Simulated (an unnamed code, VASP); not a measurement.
## InSb (honeycomb InSb monolayer) in two plane-wave programs

Wanted: the spread between two codes on one cell, functional and k mesh. Of the first pair: The structure shown is the start of the unnamed-code relaxation below; VASP solves that cell, so the two are compared at the walk's first step.

Calculated with the unnamed code; plane waves, with VASP 6.6.1 beside it; PBE with D3(BJ).

### 1. Starting point

The cell holds 2 atoms: 1 Sb and 1 In. Cell: a = 4.650 Å, b = 4.650 Å, c = 32.550 Å, α = 90.0°, β = 90.0°, γ = 120.0°. Vacuum lies along c.

### 2. The unnamed code: relaxation, PBE with D3(BJ)

The unnamed code runs on its default PAW (the set named soft_2) files.

The two programs are compared at the cell with which this relaxation starts, whose forces are those of its first step.

input.yaml reads:

```yaml
crystal:
  lattice:
    - [4.65, 0.0, 0.0]
    - [-2.325, 4.0270181276, 0.0]
    - [0.0, 0.0, 32.55]
  atoms:
    - { symbol: Sb, position: [0.6666666667, 0.3333333333, 0.4884792627] }
    - { symbol: In, position: [0.3333333333, 0.6666666667, 0.5115207373] }
  periodic: [true, true, false]
kpoints:
  mp_grid: { grid: [12, 12, 1] }
hamiltonian:
  xc: pbe
  dispersion: d3bj
scf:
  occupations: { method: fermi_dirac, width: 0.05 }
  convergence: { dr2_threshold: 1.0e-09 }
relax:
  f_tol: 0.004
  max_steps: 90
  cell: {}
output:
  write_potential: true
  write_density: true
  volumetric_format: npy
```

Run with:

```sh
dft run input.yaml --threads 2 --pin off --max-ram 3072MiB --backend cpu --events-out ev --progress --plain --runs-dir out
```

Numbers of over 12 decimals in the logs are rounded to 6 here.

Log:

```text
Warning: relax.cell: scf.convergence.dr2_threshold = 1e-9 eV is looser than the 1.73066522503e-10 eV advised for a relaxation that steers and ends on the stress (1e-10 eV for each atom of the cell: 2, times the square of relax.cell.stress_2d_tol = 0.05 N/m over 10.7 Å (the atoms' height at the walk's start and 5 Å past either face), 4.651e-2 GPa, over a crystal's default 0.05). What an SCF threshold leaves in a stress goes as its square root, and in the free energy as the threshold itself, and one threshold admits the most on a small cell: [figures from the program's tests cut] Set scf.convergence.dr2_threshold to 1.73066522503e-10 eV or tighter. [rest of the remark cut]
Engine: dft, aarch64-unknown-linux-gnu
Pseudopotentials: kind: paw
Pseudopotential: Sb, paw, valence charge 15, recommended cutoff 420 eV (normal), Sb.paw
Pseudopotential: In, paw, valence charge 13, recommended cutoff 420 eV (normal), In.paw
Functional definition: PBE
  parameter kappa = 0.804
  parameter beta = 0.066725
  exchange = pbe_x(kappa = kappa, mu = beta*pi^2/3)
  correlation = pbe_c(beta = beta)
Crystal: 2 atoms, lattice volume = 609.519 Å³
Basis set: ecut = 420 eV, 11947 PW (Γ), exchange–correlation on 64×64×450 points (8 copies of the dense FFT grid, shifted against one another)
Bands: 18, of which v1, the nominal top of the filled ones, is band 14 counted from 1 (13 counted from 0)
Symmetry: 6 space group operations
Space group: P3m1 (ITA 156), of the structure as read, at distance tolerance 8.5e-5 Å
k-points: 19 of 144 (time reversal used)
Non-local potential: Sb, projectors of the file, l = 0: 2, l = 1: 2, l = 2: 2, l = 3: 2
Non-local potential: In, projectors of the file, l = 0: 2, l = 1: 2, l = 2: 2, l = 3: 2
PAW form: soft (Blöchl's): semilocal exchange-correlation on the pseudo side does not see the compensation charge
PAW one-centre angular grid: Sb, 590 points (default); XC on 64 Gauss nodes
PAW one-centre angular grid: In, 590 points (default); XC on 64 Gauss nodes
Initial density: superposition of atomic densities (neutral atoms: chi_scale 0, normalization atom), corrected by the library's trained network
Initial wavefunctions: pseudopotential atomic-orbital guess
Functional: x = pbe(κ = 0.804, μ = 0.219515), c = pbe(β = 0.066725)
SCF iter   1: F=—  HF=-12082.111499 eV  |F-HF|=—  |Δ(HF+E_count)|=         —  Δρ=9.37e-4  dr2=1.35e-2  ethr=1.77e-3  ⟨swp⟩=10.9  Hψ=2504  notcnv=0
preconditioner: auto → Resta (q_TF=auto, 1.633 Å⁻¹)  ε∞=1.2  [insulator: Δε(μ)=0.717 eV  Ē_g=13.165 eV  σ=0.050 eV  W_gap=1.00  n_scr=46 (ndim 8)  ℏωp=6.4 eV  f_vac=0.833  D(μ)=0.00/eV (n_scr^D=0)  ε∞_Penn≈1.2  vacuum switching on, ρ_ref=1.3e-2 e/Å³]
SCF iter   2: F=—  HF=-12082.113507 eV  |F-HF|=—  |Δ(HF+E_count)|=   2.01e-3  Δρ=5.96e-4  dr2=1.05e-2  ethr=4.80e-5  ⟨swp⟩=4.2  Hψ=1055  notcnv=0
SCF iter   3: F=—  HF=-12082.112940 eV  |F-HF|=—  |Δ(HF+E_count)|=   5.67e-4  Δρ=3.38e-4  dr2=2.72e-3  ethr=3.74e-5  ⟨swp⟩=3.5  Hψ=651  notcnv=0
SCF iter   4: F=—  HF=-12082.113434 eV  |F-HF|=—  |Δ(HF+E_count)|=   4.94e-4  Δρ=1.61e-4  dr2=4.81e-4  ethr=9.72e-6  ⟨swp⟩=2.4  Hψ=477  notcnv=0
SCF iter   5: F=—  HF=-12082.113688 eV  |F-HF|=—  |Δ(HF+E_count)|=   2.54e-4  Δρ=4.93e-5  dr2=4.67e-5  ethr=1.72e-6  ⟨swp⟩=2.8  Hψ=599  notcnv=0
SCF iter   6: F=—  HF=-12082.113720 eV  |F-HF|=—  |Δ(HF+E_count)|=   3.24e-5  Δρ=1.07e-5  dr2=9.83e-7  ethr=1.67e-7  ⟨swp⟩=3.5  Hψ=780  notcnv=0
SCF iter   7: F=—  HF=-12082.113730 eV  |F-HF|=—  |Δ(HF+E_count)|=   1.00e-5  Δρ=2.90e-6  dr2=6.73e-8  ethr=3.51e-9  ⟨swp⟩=2.7  Hψ=658  notcnv=0
SCF iter   8: F=—  HF=-12082.113731 eV  |F-HF|=—  |Δ(HF+E_count)|=   1.31e-7  Δρ=7.95e-7  dr2=4.28e-9  ethr=2.40e-10  ⟨swp⟩=3.1  Hψ=632  notcnv=0
SCF iter   9: F=-12082.113731 eV  HF=-12082.113731 eV  |F-HF|=7.57e-10  |Δ(HF+E_count)|=   9.83e-9  Δρ=2.00e-7  dr2=3.21e-10  ethr=3.57e-12  ⟨swp⟩=11.9  Hψ=2561  notcnv=0
SCF 1 converged in 9 iterations: F = -12082.113731 eV  dr2 = 3.21e-10
  greatest PAW one-centre occupation: 0.995 electrons in one spin orbital (limit 2), on the Sb atom at site 0 (counted from 0), in its partial waves of l = 2
relax step   1: F+E_penalty+E_count = -12082.11373056 eV  Δ(F+E_penalty+E_count) = +0.000e0 eV  max|allowed force component| = 5.183e-2 eV/Å  Δτ_max = 0.0000 Å  P = +0.019 N/m  Ω = 609.519 Å³  fix = [c, alpha, beta]  reactions: c +0.000 N/m  (9 SCF iters, accepted)
[...]
relax step   2: F+E_penalty+E_count = -12082.11391180 eV  Δ(F+E_penalty+E_count) = -1.812e-4 eV  max|allowed force component| = 4.830e-2 eV/Å  Δτ_max = 0.0225 Å  P = -0.067 N/m  Ω = 608.508 Å³  energy of the carried Pulay correction = +2.326e-5 eV  fix = [c, alpha, beta]  reactions: c -0.000 N/m  (8 SCF iters, accepted)
[...]
relax step   3: F+E_penalty+E_count = -12082.11438786 eV  Δ(F+E_penalty+E_count) = -4.761e-4 eV  max|allowed force component| = 5.030e-4 eV/Å  Δτ_max = 0.0103 Å  P = -0.014 N/m  Ω = 608.648 Å³  energy of the carried Pulay correction = +2.004e-5 eV  fix = [c, alpha, beta]  reactions: c -0.000 N/m  (7 SCF iters, accepted)
[...]
relax step   4: F+E_penalty+E_count = -12082.11436798 eV  Δ(F+E_penalty+E_count) = +1.988e-5 eV  max|allowed force component| = 5.023e-4 eV/Å  Δτ_max = 0.0000 Å  P = -0.014 N/m  Ω = 608.648 Å³  fix = [c, alpha, beta]  reactions: c -0.000 N/m  stress off target by 1.37e-2 N/m on what of the cell is left free  SCF on the basis re-selected at this cell (its energy is not comparable with the rows above)  (3 SCF iters)
basis re-selected at this cell: Δ(F+E_penalty+E_count) = +1.988e-5 eV, ΔP = +0.000 N/m vs the last step (what re-selecting the basis moved, of the pressure what is left beyond the Pulay correction that the steps carried, after the strain that the cell walked since its last selection, with what the two solves' SCF thresholds leave and, on support functions, any second-order correction that the steps lacked; it is no m [...]
SCF converged after 3 iterations
Free energy (F): -12082.114368 eV
Harris-Foulkes:  -12082.114368 eV  (|F-HF|=4.91e-10)
Internal energy: -12082.114356 eV  (E = F + TS)
E sigma→0 (E₀):  -12082.114362 eV
Entropy (-TS):   -0.000012 eV (-0.006 meV/atom)
Fermi energy:    -4.361320 eV
--- Per-component energies (eV) ---
  E_band       = -583.791212
  E_kinetic    = 448.022682
  E_local      = -31071.727858  (includes V_loc(G=0)·N_el)
  E_nonlocal   = 729.022759
  E_hartree    = 15150.800499
  E_xc         = -352.588183
  E_vxc        = -193.779285  (∫ρ·V_xc dr)
  E_paw        = -8729.560176  (= ΣΔE_a)
  E_vpaw       = -796.930473  (= ΣTr[D̂ρ^β])
  E_aug_tail   = 0.000024  (compensation charges beyond the density's cutoff)
  E_ewald      = 11744.198199
  E_disp       = -0.282304  (pairwise vdW)
  E_smearing   = -0.000012  (= −TS)
  E_closure    = 0.000000  (closes the sum)
  Σ components = -12082.114368   (vs F -12082.114368, Δ=0.00e0)
--- Forces (eV/Å), atoms counted from 1 ---
  atom   1  Sb    -0.00000000     0.00000000    -0.00050067
  atom   2  In     0.00000000    -0.00000000     0.00050386
  max |Σ_I F_I| component: 3.19e-6 eV/Å
--- 2D stress c σ (N/m, compression-positive) ---
       -0.013709      -0.000000       0.000000
       -0.000000      -0.013709       0.000000
        0.000000       0.000000      -0.000000
  P = ½ c Tr σ = -0.0137 N/m
--- Band table (eV; the first three rows and the last of 19) ---
  k-point 0: bands = [... 10 lower, -14.0742, -7.0883, -4.7712, -4.7712, -4.0122, -1.9434, -0.6440, -0.6440]
  k-point 1: bands = [... 10 lower, -14.0228, -7.1637, -5.3620, -4.8810, -3.3942, -1.9000, -0.7601, -0.4393]
  k-point 2: bands = [... 10 lower, -13.8726, -7.5324, -5.8515, -5.1442, -2.8520, -1.8439, -0.7050, -0.0736]
  k-point 18: bands = [... 10 lower, -12.7771, -9.8343, -7.1416, -4.8538, -3.4739, -0.2731, 0.4455, 0.9334]
  the weakly bound empty levels are not read free of the cell's end (no_gap_told)
--- Relaxed structure (3 steps of the walk, 3 accepted, 1 SCFs on fresh bases) ---
  F+E_penalty+E_count = -12082.11436798 eV   max|allowed force component| = 5.023e-4 eV/Å   (the final SCF, on the basis selected at the relaxed cell)
  cell:  # Å, volume = 608.6478 Å³
    - [4.646674, 0.0, 0]
    - [-2.323337, 4.024138, 0]
    - [0, 0, 32.55]
  atoms:
    - { symbol: Sb, position: [0.666667, 0.333333, 0.488105] }
    - { symbol: In, position: [0.333333, 0.666667, 0.511895] }
```

Elapsed: 44 s, on 2 threads of Arm Neoverse V1, shared host; peak memory 0.76 GiB.

The column dr2 measures how far the density is from self-consistency, as an energy; F and HF (Harris–Foulkes) agree once it is small.

### 3. VASP: single point, PBE with D3(BJ), start cell, pair 1

The same cell, functional, mesh and smearing now go to VASP, with its own data sets.

Lines of VASP's logs that name or quote its potential files are left out.

INCAR reads:

```
SYSTEM = InSb
PREC = Accurate
ENCUT = 400
EDIFF = 1E-06
NELM = 120
ISMEAR = -1
SIGMA = 0.05
LREAL = .FALSE.
ALGO = Normal
GGA = PE
IVDW = 12
NBANDS = 15
LORBIT = 11
LWAVE = .FALSE.
LCHARG = .FALSE.
ISIF = 2
LDIPOL = .TRUE.
IDIPOL = 3
DIPOL = 0.5 0.5 0.5
LVHAR = .TRUE.
LASPH = .TRUE.
GGA_COMPAT = .FALSE.
EFERMI = MIDGAP
NELMDL = -8
```

POSCAR reads:

```
InSb
1.0
    4.6500000000      0.0000000000      0.0000000000
   -2.3250000000      4.0270180000      0.0000000000
    0.0000000000      0.0000000000     32.5500000000
Sb In
1 1
Direct
    0.6666666253      0.3333332506      0.4884792627
    0.3333332920      0.6666665839      0.5115207373
```

KPOINTS reads:

```
Automatic mesh
0
Gamma
12 12 1
0 0 0
```

The projector-augmented-wave data sets are Sb and In_d (PBE family, release 64).

Run with:

```sh
mpirun -np 1 vasp_std
```

Log:

```text
[banner, memory and clock lines left out]
running    1 mpi-ranks, on    1 nodes
 distrk:  each k-point on    1 cores,    1 groups
 distr:  one band on    1 cores,    1 groups

 POSCAR found type information on POSCAR SbIn
 POSCAR found :  2 types and       2 ions
 LDA part: xc-table for (Slater+PW92), standard interpolation
 POSCAR, INCAR and KPOINTS ok, starting setup
 FFT: planning ... GRIDC
 FFT: planning ... GRID_SOFT
 FFT: planning ... GRID
 WAVECAR not read
 entering main loop
       N       E                     dE             d eps       ncg     rms          rms(c)
DAV:   1     0.910780555627E+02    0.91078E+02   -0.53538E+03   722   0.617E+02
DAV:   2     0.317294979955E+00   -0.90761E+02   -0.89561E+02   689   0.201E+02
DAV:   3    -0.623659573722E+01   -0.65539E+01   -0.65362E+01   731   0.592E+01
DAV:   4    -0.641535682292E+01   -0.17876E+00   -0.17867E+00   838   0.133E+01
DAV:   5    -0.642187722200E+01   -0.65204E-02   -0.65202E-02   975   0.164E+00
DAV:   6    -0.642195559693E+01   -0.78375E-04   -0.78375E-04   866   0.132E-01
DAV:   7    -0.642195988916E+01   -0.42922E-05   -0.42916E-05   904   0.255E-02
DAV:   8    -0.642196003944E+01   -0.15028E-06   -0.15050E-06   721   0.484E-03    0.369E+00
DAV:   9    -0.622819828922E+01    0.19376E+00   -0.38688E-01   831   0.665E+00    0.203E+00
DAV:  10    -0.619891608728E+01    0.29282E-01   -0.15578E-01   794   0.270E+00    0.569E-01
DAV:  11    -0.619461696852E+01    0.42991E-02   -0.19044E-02   787   0.128E+00    0.303E-01
DAV:  12    -0.619379051012E+01    0.82646E-03   -0.31392E-03   801   0.318E-01    0.105E-01
DAV:  13    -0.619340134546E+01    0.38916E-03   -0.33314E-04   891   0.120E-01    0.627E-02
DAV:  14    -0.619300657537E+01    0.39477E-03   -0.52410E-04   773   0.930E-02    0.444E-02
[...]
DAV:  19    -0.619404598392E+01   -0.12141E-04   -0.35633E-06   621   0.645E-03    0.731E-03
DAV:  20    -0.619413310667E+01   -0.87123E-04   -0.41489E-06   632   0.629E-03    0.295E-03
DAV:  21    -0.619416994368E+01   -0.36837E-04   -0.12597E-06   648   0.347E-03    0.157E-03
DAV:  22    -0.619418487544E+01   -0.14932E-04   -0.44612E-07   605   0.343E-03    0.228E-03
DAV:  23    -0.619419293902E+01   -0.80636E-05   -0.28919E-07   544   0.229E-03    0.827E-04
DAV:  24    -0.619419646825E+01   -0.35292E-05   -0.12730E-07   551   0.110E-03    0.444E-04
DAV:  25    -0.619419783913E+01   -0.13709E-05   -0.35495E-08   565   0.843E-04    0.117E-04
DAV:  26    -0.619419809165E+01   -0.25252E-06   -0.30974E-09   523   0.274E-04
   1 F= -.64762027E+01 E0= -.64761930E+01  d E =-.193973E-04
```

(Continued in part 2 of 2.)

[Lines on the potential files, build, host, timing and source positions are cut from VASP's logs without a mark.]

[Logs are printed without paths, hosts, clocks, repeated set-up lines and the standing remarks that a program may print on its own settings, such as how far it seeks lower states.]

[Hosts, paths, dates, database ids (printed as entryN), source tags and the programs' standing remarks are cut or masked in the printed files.]

[VASP runs that did not converge can be left out without a line of their own.]
